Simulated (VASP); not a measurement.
A 71-atom supercell of GaN (wurtzite) holds Ge on the Ga site with a neighbouring N vacancy in charge state -2. It is relaxed twice, with the total moment held at 0 and at 2 μB. Calculation: PBE GGA, VASP's PBE PAW potentials (set 64) (plane waves; VASP). Settings: PREC = Normal, LREAL = Auto, ISYM = 0, NELECT = 286.0, EDIFF = 1E-5, 400 eV cut-off, 1×1×1 Γ-centred mesh, Gaussian smearing of 0.050 eV, potentials Ga N Ge.

The cell is charged, with a uniform compensating background. The supercell is sampled at Γ alone, which is coarse: total energies, pressure and levels can be off, energies of defects by several tenths of an eV.

Which spin state lies lower, and by how much?

The state with 0 μB lies lower, by 0.46 eV.

The cell is a supercell with a defect, built from GaN (wurtzite).
